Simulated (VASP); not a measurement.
The input files of a VASP run:

File KPOINTS:
```
k-points along high-symmetry lines
6
Line-mode
Reciprocal
  0.000000   0.000000   0.000000 ! GAMMA
  0.500000   0.000000   0.500000 ! X

  0.500000   0.000000   0.500000 ! X
  0.625000   0.250000   0.625000 ! U

  0.375000   0.375000   0.750000 ! K
  0.000000   0.000000   0.000000 ! GAMMA

  0.000000   0.000000   0.000000 ! GAMMA
  0.500000   0.500000   0.500000 ! L

  0.500000   0.500000   0.500000 ! L
  0.500000   0.250000   0.750000 ! W

  0.500000   0.250000   0.750000 ! W
  0.500000   0.000000   0.500000 ! X
```

**INCAR**
```
SYSTEM = TaC
PREC = Accurate
ENCUT = 520
EDIFF = 1E-6
NELM = 100
ALGO = Normal
LREAL = .FALSE.
LASPH = .TRUE.
ISMEAR = 1
SIGMA = 0.1
GGA = PE
LMAXMIX = 6
LWAVE = .FALSE.
LCHARG = .FALSE.
ISIF = 2
```

File POSCAR:
```
TaC
1
    0.0000000000     2.2746000000     2.2746000000
    2.2746000000     0.0000000000     2.2746000000
    2.2746000000     2.2746000000     0.0000000000
Ta C
1 1
Direct
  0.0000000000   0.0000000000   0.0000000000
  0.5000000000   0.5000000000   0.5000000000
```

POTCAR, in this order: Ta_pv C (PBE.64 set). Program: vasp_std.

What VASP printed:

**standard output**
```
 POSCAR found type information on POSCAR TaC
 POSCAR found :  2 types and       2 ions
 Reading from existing POTCAR
 Reading from existing POTCAR
 LDA part: xc-table for (Slater+PW92), standard interpolation
 POSCAR, INCAR and KPOINTS ok, starting setup
 WAVECAR not read
 entering main loop
       N       E                     dE             d eps       ncg     rms          rms(c)
DAV:   1     0.761563710605E+02    0.76156E+02   -0.82870E+03   792   0.131E+03
DAV:   2    -0.199479411062E+02   -0.96104E+02   -0.92020E+02   897   0.309E+02
DAV:   3    -0.233895216180E+02   -0.34416E+01   -0.33408E+01  1028   0.505E+01
DAV:   4    -0.234455351694E+02   -0.56014E-01   -0.55199E-01   907   0.575E+00
DAV:   5    -0.234465986662E+02   -0.10635E-02   -0.10611E-02  1056   0.651E-01    0.209E+01
DAV:   6    -0.195529895510E+02    0.38936E+01   -0.26005E+01   855   0.358E+01    0.836E+00
DAV:   7    -0.191363554342E+02    0.41663E+00   -0.13636E+00   886   0.805E+00    0.599E+00
DAV:   8    -0.191527586155E+02   -0.16403E-01   -0.39314E-01   881   0.427E+00    0.192E+00
DAV:   9    -0.190996327199E+02    0.53126E-01   -0.17363E-01   884   0.247E+00    0.352E-01
DAV:  10    -0.191001794174E+02   -0.54670E-03   -0.42144E-03   840   0.660E-01    0.375E-01
DAV:  11    -0.190986779100E+02    0.15015E-02   -0.30263E-03   876   0.389E-01    0.536E-02
DAV:  12    -0.190986601294E+02    0.17781E-04   -0.75920E-05   939   0.781E-02    0.421E-02
DAV:  13    -0.190986347026E+02    0.25427E-04   -0.38813E-05   880   0.331E-02    0.140E-02
DAV:  14    -0.190986308059E+02    0.38967E-05   -0.10279E-05   875   0.208E-02    0.245E-03
DAV:  15    -0.190986307180E+02    0.87917E-07   -0.20419E-07   420   0.477E-03
   1 F= -.19098631E+02 E0= -.19097633E+02  d E =-.299292E-02
```

### OUTCAR
```
------------------------ aborting loop because EDIFF is reached ----------------------------------------
  FORCE on cell =-STRESS in cart. coord.  units (eV):
  Direction    XX          YY          ZZ          XY          YZ          ZX
  --------------------------------------------------------------------------------------
  Total        0.3686779      0.3686779      0.3686779     -0.0000000      0.0000000     -0.0000000
  in kB       25.0964698     25.0964698     25.0964698     -0.0000000      0.0000000     -0.0000000
  external PRESSURE =      25.0964698 kB  Pullay stress =       0.0000000 kB
  volume of cell :       23.54
      direct lattice vectors                 reciprocal lattice vectors
     0.000000000  2.274600000  2.274600000    -0.219818869  0.219818869  0.219818869
     2.274600000  0.000000000  2.274600000     0.219818869 -0.219818869  0.219818869
     2.274600000  2.274600000  0.000000000     0.219818869  0.219818869 -0.219818869
  FREE ENERGIE OF THE ION-ELECTRON SYSTEM (eV)
  ---------------------------------------------------
  free  energy   TOTEN  =       -19.0986307180 eV

  energy  without entropy=      -19.0956378000  energy(sigma->0) =      -19.09763308
```
(Selected blocks of OUTCAR.)

Q: The run ends quietly. Is anything wrong with it?

A: The cause: a line-mode KPOINTS file was used for a self-consistent run. The run ends without an error. Against the sound run, the energy per atom (σ→0) rises by 1.533 eV/atom; the pressure increases by 16.41 GPa. To mend it, correct KPOINTS.
**KPOINTS**
```
Automatic mesh
0
Gamma
10 10 10
0 0 0
```
The mended run (PBE GGA, plane waves, VASP's PBE PAW potentials (set 64)) converges, and its OSZICAR ends with
```
   1 F= -.22163754E+02 E0= -.22163901E+02  d E =0.442339E-03
```

The compound is TaC in the rock salt structure. The cell was not relaxed at this level. The electron count is odd and the run is not spin-polarised, which forces a metal.
